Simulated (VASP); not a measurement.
# FeBS4 (I4_1/amd) in VASP: single point with r2SCAN

Aim: the single point of FeBS4 with r2SCAN.

All numbers are computed with VASP 6.6.1; they aren't measurements. Logs are shortened: lines on timing, memory, paths and dates and some standing lists are left out, and cuts for length are marked.

## Step 1: The crystal as given

It takes space group I4_1/amd (No. 141, tetragonal). Conventional cell: a = 7.563 Å, b = 7.563 Å, c = 6.665 Å, α = 90.00°, β = 90.00°, γ = 90.00°. Fe (site symmetry -4m2) is surrounded by 8 S at 2.48 to 2.55 Å. B (site symmetry -4m2) is surrounded by 4 S at 1.79 Å. S (site symmetry m) is surrounded by 1 B at 1.79 Å.

The cell was built by a generator and needn't be a form met in nature.

## Step 2: Single point, r2SCAN

File POSCAR:

```
FeBS4
1.0
   -3.7815701400      3.7815701400      3.3324025200
    3.7815701400     -3.7815701400      3.3324025200
    3.7815701400      3.7815701400     -3.3324025200
Fe B S
2 2 8
Direct
    0.8750000000      0.1250000000      0.7500000000
    0.1250000000      0.8750000000      0.2500000000
    0.6250000000      0.3750000000      0.2500000000
    0.3750000000      0.6250000000      0.7500000000
    0.2706000000      0.1994000000      0.0712000000
    0.1994000000      0.6282000000      0.9288000000
    0.6282000000      0.1994000000      0.4288000000
    0.1994000000      0.2706000000      0.5712000000
    0.7294000000      0.8006000000      0.9288000000
    0.8006000000      0.7294000000      0.4288000000
    0.3718000000      0.8006000000      0.5712000000
    0.8006000000      0.3718000000      0.0712000000
```

File INCAR.step1:

```
PREC = Accurate ; ENCUT = 520
ISMEAR = 0 ; SIGMA = 0.0215
LREAL = False ; LASPH = True
NELM = 100 ; NBANDS = 47
GGA = PE ; ALGO = Normal
EDIFF = 1E-4 ; LWAVE = True
LCHARG = False
```

File INCAR.step2:

```
PREC = Accurate ; ENCUT = 520
EDIFF = 1E-6 ; ISMEAR = 0
SIGMA = 0.0215 ; LREAL = False
LASPH = True ; NELM = 100
ALGO = Normal ; ISIF = 2
LWAVE = False ; LCHARG = True
METAGGA = R2SCAN ; LMIXTAU = True
LELF = True ; LVHAR = True
NBANDS = 47 ; ISTART = 1
```

File KPOINTS:

```
Automatic mesh
0
Gamma
  5 5 5
```

Potentials or basis: VASP PAW PBE potentials, release 64 (Fe, B, S).

The run is started by

```console
cat potpaw_PBE.64/Fe/POTCAR potpaw_PBE.64/B/POTCAR potpaw_PBE.64/S/POTCAR > POTCAR
cp INCAR.step1 INCAR
mpirun -np 1 vasp_std > vasp.out
cp INCAR.step2 INCAR
mpirun -np 1 vasp_std > vasp.out
```

OUTCAR:

```text
PREC = Accurate
   ENCUT = 520
   EDIFF = 1E-6
   ISMEAR = 0
   LREAL = False
   LASPH = True
   NELM = 100
   ISIF = 2
   METAGGA = R2SCAN
   ISTART = 1

 ion  position               nearest neighbor table
   1  0.875  0.125  0.750-   7 2.48  12 2.48  10 2.48   5 2.48   6 2.55  11 2.55   9 2.55   8 2.55

   2  0.125  0.875  0.250-   6 2.48  11 2.48   9 2.48   8 2.48   7 2.55  12 2.55   5 2.55  10 2.55

   3  0.625  0.375  0.250-   5 1.79  10 1.79   7 1.79  12 1.79
   4  0.375  0.625  0.750-   8 1.79   9 1.79   6 1.79  11 1.79
   5  0.271  0.199  0.071-   3 1.79   1 2.48   2 2.55   7 2.70
   6  0.199  0.628  0.929-   4 1.79   2 2.48   1 2.55   8 2.70
   7  0.628  0.199  0.429-   3 1.79   1 2.48   2 2.55   5 2.70
   8  0.199  0.271  0.571-   4 1.79   2 2.48   1 2.55   6 2.70
   9  0.729  0.801  0.929-   4 1.79   2 2.48   1 2.55  11 2.70
  10  0.801  0.729  0.429-   3 1.79   1 2.48   2 2.55  12 2.70
  11  0.372  0.801  0.571-   4 1.79   2 2.48   1 2.55   9 2.70
  12  0.801  0.372  0.071-   3 1.79   1 2.48   2 2.55  10 2.70

  LATTYP: Found a body centered tetragonal cell.
 ALAT       =     7.5631402800
 C/A-ratio  =     0.8812219255

  Lattice vectors:

 A1 = (  -3.7815701400,   3.7815701400,   3.3324025200)
 A2 = (   3.7815701400,  -3.7815701400,   3.3324025200)
 A3 = (   3.7815701400,   3.7815701400,  -3.3324025200)

Analysis of symmetry for initial positions (statically):
=====================================================================
 Subroutine PRICEL returns:
 Original cell was already a primitive cell.

 Routine SETGRP: Setting up the symmetry group for a
 body centered tetragonal supercell.

 Subroutine GETGRP returns: Found 16 space group operations
 (whereof  4 operations were pure point group operations)
 out of a pool of 16 trial point group operations.

The static configuration has the point symmetry C_2h.
 The point group associated with its full space group is D_4h.

Analysis of symmetry for dynamics (positions and initial velocities):
=====================================================================
 Subroutine PRICEL returns:
 Original cell was already a primitive cell.

 Routine SETGRP: Setting up the symmetry group for a
 body centered tetragonal supercell.

 Subroutine GETGRP returns: Found 16 space group operations
[... 124 lines left out ...]
   ISYM   =      2    0-nonsym 1-usesym 2-fastsym
   POTIM  = 0.5000    time-step for ionic-motion
   TEBEG  =    0.0;   TEEND  =   0.0 temperature during run
   PSTRESS=    0.0 pullay stress
   NELECT =      70.0000    total number of electrons
   NUPDOWN=      -1.0000    fix difference up-down
   EMIN   =  10.00;   EMAX   =-10.00  energy-range for DOS
   EFERMI =   0.00;   METHOD = LEGACY
   ISMEAR =     0;   SIGMA  =   0.02  broadening in eV -4-tet -1-fermi 0-gaus
   EFERMI_NEDOS =   21; number of points for ismear=-14 and -15
   IALGO  =     38    algorithm
   IMIX   =      4    mixing-type and parameters
     AMIX     =   0.40;   BMIX     =  1.00
     AMIX_MAG =   1.60;   BMIX_MAG =  1.00
  volume/ion in A,a.u.               =      15.88       107.20
  Fermi-wavevector in a.u.,A,eV,Ry     =   1.172340  2.215401 18.699590  1.374381
  Thomas-Fermi vector in A             =   2.308770
   LORBIT       =      0    0 simple, 1 ext, 2 COOP (PROOUT), +10 PAW based schemes
   METAGGA = R2SCAN    functional components
   LHFCALC =     F    Hartree Fock is set to
   AEXX    =    0.0000 exact exchange contribution
   IVDW    =     0    specifies the selected vdW correction
   LEPSILON=     F    determine dielectric tensor
   LRPA    =     F    only Hartree local field effects (RPA)
 non-spin polarized calculation
 Gauss-broadening in eV      SIGMA  =   0.02
  energy-cutoff  :      520.00
  volume of cell :      190.62
 maximum number of plane-waves:      5152
   NGX = 23   NGY = 23   NGZ = 23

 number of electron      70.0000017 magnetization

 Free energy of the ion-electron system (eV)
  ---------------------------------------------------
  ext. energy  EPLUGINS =         0.00000000
  ---------------------------------------------------
  free energy    TOTEN  =      -102.49867152 eV

  energy without entropy =     -102.49458956  energy(sigma->0) =     -102.49663054

 E-fermi :   4.9510     XC(G=0): -10.9579

 val. band max:        4.9402343595   @ k =  -0.4000  -0.4000   0.2000
 cond. band min:       4.9635413894   @ k =  -0.4000   0.4000   0.4000
 fundamental gap:      0.0233070298
 Fermi energy:         4.9510250592

 k-point     1 :       0.0000    0.0000    0.0000
  band No.  band energies     occupation
      1     -11.9122      2.00000
      2     -10.6752      2.00000
      3      -9.1332      2.00000
      4      -8.8279      2.00000
      5      -8.4333      2.00000
      6      -8.4333      2.00000
[... 889 lines left out ...]
     46      10.7967      0.00000
     47      11.3710      0.00000

------------------------ aborting loop because EDIFF is reached ----------------------------------------

  FORCE on cell =-STRESS in cart. coord.  units (eV):
  Direction    XX          YY          ZZ          XY          YZ          ZX
  --------------------------------------------------------------------------------------
  -------------------------------------------------------------------------------------
  Total        2.2051263      2.2051263      5.9887463      0.0000000     -0.0000000      0.0000000
  in kB       18.5345602     18.5345602     50.3366993      0.0000000     -0.0000000      0.0000000
  external PRESSURE =      29.1352733 kB  Pullay stress =       0.0000000 kB

 VOLUME and BASIS-vectors are now :
 -----------------------------------------------------------------------------
  energy-cutoff  :      520.00
  volume of cell :      190.62
      direct lattice vectors                 reciprocal lattice vectors
    -3.781570140  3.781570140  3.332402520     0.000000000  0.132220211  0.150041898
     3.781570140 -3.781570140  3.332402520     0.132220211  0.000000000  0.150041898
     3.781570140  3.781570140 -3.332402520     0.132220211  0.132220211  0.000000000

 POSITION                                       TOTAL-FORCE (eV/Angst)
 -----------------------------------------------------------------------------------
      0.00000      5.67236      0.83310        -0.000000      0.000000      0.000000
      3.78157     -1.89079      2.49930        -0.000000      0.000000      0.000000
     -0.00000      1.89079      2.49930        -0.000000      0.000000      0.000000
      3.78157      1.89079      0.83310        -0.000000      0.000000      0.000000
     -0.00000      0.53850      1.32896        -0.000000     -1.251408     -2.696927
      5.13386      1.89079     -0.33724         1.251408      0.000000     -2.696927
     -0.00000      3.24307      1.32896        -0.000000      1.251408     -2.696927
      2.42928      1.89079     -0.33724        -1.251408      0.000000     -2.696927
      3.78157      3.24307      2.00344        -0.000000      1.251408      2.696927
      1.35229      1.89079      3.66964         1.251408      0.000000      2.696927
      3.78157      0.53850      2.00344        -0.000000     -1.251408      2.696927
     -1.35229      1.89079      3.66964        -1.251408      0.000000      2.696927
 -----------------------------------------------------------------------------------
    total drift:                                0.000000      0.000000      0.000000

  FREE ENERGIE OF THE ION-ELECTRON SYSTEM (eV)
  ---------------------------------------------------
  free  energy   TOTEN  =      -102.4986715235 eV

  energy  without entropy=     -102.4945895596  energy(sigma->0) =     -102.49663054
```

OUTCAR.step1:

```text
PREC = Accurate
   ENCUT = 520
   ISMEAR = 0
   LREAL = False
   LASPH = True
[... 1156 lines left out ...]
      3.78157      3.24307      2.00344         0.000000      1.246347      2.531811
      1.35229      1.89079      3.66964         1.246347     -0.000000      2.531811
      3.78157      0.53850      2.00344        -0.000000     -1.246347      2.531811
     -1.35229      1.89079      3.66964        -1.246347     -0.000000      2.531811
 -----------------------------------------------------------------------------------
    total drift:                                0.000000      0.000000      0.000000

  FREE ENERGIE OF THE ION-ELECTRON SYSTEM (eV)
  ---------------------------------------------------
  free  energy   TOTEN  =       -58.7715090362 eV

  energy  without entropy=      -58.7644674916  energy(sigma->0) =      -58.76798826
```

Wall time 9.9 min (1 thread of AMD EPYC 9R45 (Zen 5), shared host); peak memory 0.4 GiB.

Results:

| Item | Value |
| --- | --- |
| Free energy | -102.4987 eV |
| Pressure | 2.9 GPa |
| Largest force | 2.973 eV/Å |
| Band gap on the k mesh | none (metal or under the smearing width) |

Forces on the atoms (eV/Å):
```
Fe   0.000  0.000  0.000
Fe   0.000  0.000  0.000
B    0.000  0.000  0.000
B    0.000  0.000  0.000
S    0.000 -1.251 -2.697
S    1.251  0.000 -2.697
S    0.000  1.251 -2.697
S   -1.251  0.000 -2.697
S    0.000  1.251  2.697
S    1.251  0.000  2.697
S    0.000 -1.251  2.697
S   -1.251  0.000  2.697
```

Levels at points of the mesh, in eV from the Fermi level:
```csv
k point,band 33,band 34,band 35,band 36,band 37,band 38
"(0.00, 0.00, 0.00)",-0.33,-0.16,-0.13,0.13,0.17,0.17
```

Caveat: the PAW data sets were made with another functional, which shifts forces and pressure a little; the run has no spin polarisation. Spin polarisation is off, so any magnetic state and its effect on volume and gap are missing.
